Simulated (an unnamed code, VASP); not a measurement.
# SiSe2 in two plane-wave programs, part 2 of 2

Aim: how closely do two programs agree when they are given the same cell, functional and k mesh? The cell is taken from a series of runs on this material, whose earlier steps may have relaxed, scaled, displaced or heated it; both programs get it as it stands.

VASP 6.6.1 and the unnamed code.

So far: Set-up; VASP: zone-centre phonons, PBE.

**3. The unnamed code: zone-centre phonons, PBE**

Level of this step: the unnamed code beside VASP: Kohn-Sham DFT, plane waves, PBE (unnamed code).

The unnamed code runs on its PAW soft_1 files.

The same cell, functional, mesh and smearing now go to the unnamed code, which takes its cutoff from its data sets.

Contents of input.yaml:

```yaml
crystal:
  lattice:
    - [3.4359137026, 0.0, 0.0]
    - [-1.7179568513, 2.8863208951, 0.0]
    - [0.0, 0.0, 30.46]
  atoms:
    - { symbol: Si, position: [0.3324779776, 0.6649559552, 0.3282994091] }
    - { symbol: Se, position: [0.6670943445, 0.334188689, 0.3808879124] }
    - { symbol: Se, position: [0.6670943445, 0.334188689, 0.2757109058] }
  periodic: [true, true, false]
kpoints:
  mp_grid: { grid: [15, 15, 1] }
hamiltonian:
  xc: pbe
  pseudopotentials: { kind: paw, paw: { folder: soft_1 } }
scf:
  occupations: { method: methfessel_paxton, width: 0.2 }
output:
  eigenvalues: true
phonons:
  method: dfpt
```

Started as:

```sh
$ dft run input.yaml --threads 4 --pin off --max-ram 16384MiB --backend cpu --events-out ev --progress --plain --runs-dir out
```

Numbers of over 12 decimals in the logs are rounded to 6 here.

What it wrote:

```text
Warning: crystal.symmetry: narrowed to the stabiliser of the run's FFT grids — unitary ops 4 → 2. A phonons.method: dfpt run fills in the rows of the dynamical matrix that it does not solve by its symmetry operations, which is exact only for operations that map its FFT grids onto themselves: filled in by any other, the frequencies could depend on the order in which like atoms are typed, or, by more than the grids' own error, on where the crystal sits among the grids' points. Excluded: 2 operations. The run can therefore solve more perturbations, solve them on more k-points, or both, and cost more. [rest of the remark cut]
Engine: dft, aarch64-unknown-linux-gnu
Pseudopotentials: kind: paw
Pseudopotential: Si, paw, valence charge 4, recommended cutoff 420 eV (normal), soft_1/Si.paw
Pseudopotential: Se, paw, valence charge 16, recommended cutoff 420 eV (normal), soft_1/Se.paw
Functional definition: PBE
  parameter kappa = 0.804
  parameter beta = 0.066725
  exchange = pbe_x(kappa = kappa, mu = beta*pi^2/3)
  correlation = pbe_c(beta = beta)
Crystal: 3 atoms, lattice volume = 302.076 Å³
Basis set: ecut = 420 eV, 5925 PW (Γ), exchange–correlation on 48×48×432 points (8 copies of the dense FFT grid, shifted against one another)
Bands: 22, of which v1, the nominal top of the filled ones, is band 18 counted from 1 (17 counted from 0)
Symmetry: 4 space group operations
k-points: 64 of 225 (irreducible under 2 space group operations, time reversal used)
Non-local potential: Si, projectors of the file, l = 0: 2, l = 1: 2, l = 2: 1
Non-local potential: Se, projectors of the file, l = 0: 2, l = 1: 2, l = 2: 3, l = 3: 1
PAW form: soft (Blöchl's): semilocal exchange-correlation on the pseudo side does not see the compensation charge
PAW one-centre angular grid: Si, 110 points (default); XC on 64 Gauss nodes
PAW one-centre angular grid: Se, 590 points (default); XC on 64 Gauss nodes
Initial density: superposition of atomic densities (neutral atoms: chi_scale 0, normalization atom)
Initial wavefunctions: pseudopotential atomic-orbital guess
Functional: x = pbe(κ = 0.804, μ = 0.219515), c = pbe(β = 0.066725)
iter 1 solved again at ethr=1.75e-3 eV; its pass at ethr=3.10e-3 eV (dr2=6.30e-1 eV) is discarded
SCF iter   1: F=—  HF=-11573.900177 eV  |F-HF|=—  |Δ(HF+E_count)|=         —  Δρ=1.40e-2  dr2=6.34e-1  ethr=1.75e-3  ⟨swp⟩=1.3  Hψ=11925  notcnv=0
preconditioner: auto → LDOS  [metal: Δε(μ)=0.079 eV  Ē_g=9.583 eV  σ=0.200 eV  W_gap=0.33  n_scr=18 (ndim 8)  ℏωp=8.5 eV  f_vac=0.762  D(μ)=1.27/eV (n_scr^D=8)  β→1.0]
SCF iter   2: F=—  HF=-11573.776361 eV  |F-HF|=—  |Δ(HF+E_count)|=   1.24e-1  S|Δr|=    0.00e0  Δρ=4.70e-3  dr2=1.38e-1  ethr=1.75e-3  ⟨swp⟩=3.5  Hψ=3165  notcnv=0
SCF iter   3: F=—  HF=-11573.747185 eV  |F-HF|=—  |Δ(HF+E_count)|=   2.92e-2  S|Δr|=    0.00e0  Δρ=1.65e-3  dr2=1.96e-2  ethr=3.82e-4  ⟨swp⟩=3.7  Hψ=3287  notcnv=0
SCF iter   4: F=—  HF=-11573.742064 eV  |F-HF|=—  |Δ(HF+E_count)|=   5.12e-3  S|Δr|=    0.00e0  Δρ=4.03e-4  dr2=9.73e-4  ethr=5.45e-5  ⟨swp⟩=2.9  Hψ=2259  notcnv=0
SCF iter   5: F=—  HF=-11573.741854 eV  |F-HF|=—  |Δ(HF+E_count)|=   2.10e-4  S|Δr|=    0.00e0  Δρ=7.62e-5  dr2=4.58e-5  ethr=2.70e-6  ⟨swp⟩=3.7  Hψ=3187  notcnv=0
SCF iter   6: F=—  HF=-11573.741852 eV  |F-HF|=—  |Δ(HF+E_count)|=   1.54e-6  S|Δr|=    0.00e0  Δρ=2.30e-5  dr2=2.28e-6  ethr=1.27e-7  ⟨swp⟩=3.9  Hψ=3218  notcnv=0
SCF iter   7: F=—  HF=-11573.741856 eV  |F-HF|=—  |Δ(HF+E_count)|=   3.62e-6  S|Δr|=    0.00e0  Δρ=3.92e-6  dr2=6.42e-8  ethr=6.33e-9  ⟨swp⟩=3.0  Hψ=3096  notcnv=0
SCF iter   8: F=—  HF=-11573.741856 eV  |F-HF|=—  |Δ(HF+E_count)|=   1.61e-7  S|Δr|=    0.00e0  Δρ=8.24e-7  dr2=1.61e-9  ethr=1.78e-10  ⟨swp⟩=3.1  Hψ=3071  notcnv=0
SCF iter   9: F=—  HF=-11573.741856 eV  |F-HF|=—  |Δ(HF+E_count)|=   2.46e-8  S|Δr|=    0.00e0  Δρ=2.28e-7  dr2=2.62e-10  ethr=4.48e-12  ⟨swp⟩=3.3  Hψ=3247  notcnv=0
SCF iter  10: F=—  HF=-11573.741856 eV  |F-HF|=—  |Δ(HF+E_count)|=   1.25e-9  S|Δr|=    0.00e0  Δρ=6.75e-8  dr2=1.63e-11  ethr=1.00e-12  ⟨swp⟩=3.9  Hψ=3287  notcnv=0
SCF iter  11: F=-11573.741856 eV  HF=-11573.741856 eV  |F-HF|=3.64e-12  |Δ(HF+E_count)|=  2.31e-10  S|Δr|=    0.00e0  Δρ=1.63e-8  dr2=9.26e-13  ethr=1.00e-12  ⟨swp⟩=13.6  Hψ=10340  notcnv=0
SCF 1 converged in 11 iterations: F = -11573.741856 eV  dr2 = 9.26e-13
  greatest PAW one-centre occupation: 1.000 electrons in one spin orbital (limit 2), on the Se atom at site 2 (counted from 0), in its partial waves of l = 2
DFPT response loops at Γ: preconditioner auto → none (partly filled bands, converged f_vac=0.764); β = 0.50; Broyden in place of MSR1
SCF converged after 11 iterations
Stability not checked: this state was not tested for a lower state beside it, because cold or Methfessel-Paxton smearing, or corrected tetrahedra, fill the levels in a way that the test cannot read (fill_not_monotonic; see scf.lower_state_search)
Free energy (F): -11573.741856 eV
Harris-Foulkes:  -11573.741856 eV  (|F-HF|=3.64e-12)
Internal energy: -11573.738055 eV  (E = F + TS)
E sigma→0 (E₀):  -11573.740905 eV
Entropy (-TS):   -0.003801 eV (-1.267 meV/atom)
Fermi energy:    -5.115093 eV
Step filling:    the computed levels leave a gap of 0.0106 eV = 0.1 smearing widths at the electron count; against every level under it full and every level over it empty, smearing changes F+E_penalty+E_count by -3.260 meV and its σ→0 estimate by -2.309 meV
--- Per-component energies (eV) ---
  E_band       = -1237.043805
  E_kinetic    = 263.652276
  E_local      = -73878.030513  (includes V_loc(G=0)·N_el)
  E_nonlocal   = -687.404038
  E_hartree    = 36835.775432
  E_xc         = -226.934185
  E_vxc        = -228.949339  (∫ρ·V_xc dr)
  E_paw        = -4771.320671  (= ΣΔE_a)
  E_vpaw       = -377.862394  (= ΣTr[D̂ρ^β])
  E_aug_tail   = -0.000724  (compensation charges beyond the density's cutoff)
  E_ewald      = 30890.524369
  E_smearing   = -0.003801  (= −TS)
  E_closure    = 0.000000  (closes the sum)
  Σ components = -11573.741856   (vs F -11573.741856, Δ=0.00e0)
--- Band table (eV; the first three rows and the last of 64) ---
  k-point 0: bands = [... 14 lower, -6.0757, -5.8324, -4.7021, -4.4975, -3.7751, -1.6250 (-1.6250°), -1.2890, -0.8990]
  k-point 1: bands = [... 14 lower, -6.4730, -6.2283, -4.9496, -4.7967, -3.4208, -1.5009 (-1.5009°), -1.4402, -0.6779]
  k-point 2: bands = [... 14 lower, -7.6597, -6.5999, -5.9226, -5.0457, -3.2242, -1.7461, -1.0171, -0.3135]
  k-point 63: bands = [... 14 lower, -9.8495, -9.5853, -7.5137, -6.1920, -4.2040, -2.2556, -0.0981, 0.2261]
  ° read free of the cell's end (the report's vacuum.weakly_bound_levels)
--- Phonons (Γ-DFPT): 9 representative perturbations + reference, on 64 of 225 k-points (Σ response iterations 35) ---
  ASR residual: 1.553e-5 → 0.000e0 eV/Å²; symmetrization residual: 1.880e-6 eV/Å²
  The last average, over the group as it would stand without the narrowing to the FFT grids, took up to 8.208e-7 eV/Å² of the zone centre's force constants
  ASR residual per site (eV/Å²): 1.55e-5 1.11e-5 1.20e-5
  Γ frequencies (cm⁻¹): -96.47 -92.33 0.00 0.00 0.00 203.11 204.76 219.76 347.08
  non-analytic LO–TO correction: not included (Born effective charges unavailable; polar crystals: no LO–TO splitting at Γ)
```

Elapsed: 2.1 min, on 4 threads of Arm Neoverse V1, shared host; peak memory 1.7 GiB.

**4. Differences**

Known differences besides the potentials themselves: the unnamed code cuts the interaction across the vacuum, VASP repeats the sheet without a dipole correction; the data sets hold 36 valence electrons in the unnamed code (on its PAW soft_1 files) and 16 in VASP; the cutoff is 420 eV in the unnamed code and 500 eV in VASP. Total energies have different zeros and are not compared.

Both answers:

| quantity | unnamed code | VASP | difference |
| --- | --- | --- | --- |
| optical mode 1 (imaginary, printed as negative) (cm⁻¹) | -96.5 | -96.4 | -0.1 |
| optical mode 2 (imaginary, printed as negative) (cm⁻¹) | -92.3 | -92.1 | -0.2 |
| optical mode 3 (cm⁻¹) | 203.1 | 203.8 | -0.34 % |
| optical mode 4 (cm⁻¹) | 204.8 | 205.8 | -0.48 % |
| optical mode 5 (cm⁻¹) | 219.8 | 220.8 | -0.45 % |
| optical mode 6 (cm⁻¹) | 347.1 | 347.3 | -0.06 % |

Modes are paired by rising frequency, not by their patterns, so a pair may set unlike modes beside each other; they are those without the splitting of longitudinal modes. Where the cell holds vacuum, a pressure given here is an average over it and none of the material.

**5. What came out**

* r.m.s. difference of the optical zone-centre modes, each program's sorted by frequency (zone-centre phonons, PBE): 0.65 cm⁻¹

What this shows: The r.m.s. difference of the optical zone-centre modes, each program's sorted by frequency is 0.65 cm⁻¹ (zone-centre phonons, PBE). The data sets hold unlike numbers of valence electrons (36 in the unnamed code and 16 in VASP), so part of the differences may come from the potentials. Such differences can come from data sets, numerical settings and the points named under the comparisons, not from the functional's error against experiment.

[Lines on the potential files, build, host, timing and source positions are cut from VASP's logs without a mark.]

[Logs are printed without paths, hosts, clocks, repeated set-up lines and the standing remarks that a program may print on its own settings, such as how far it seeks lower states.]

[Hosts, paths, dates, database ids (printed as entryN), source tags and the programs' standing remarks are cut or masked in the printed files.]

[VASP runs that did not converge can be left out without a line of their own.]
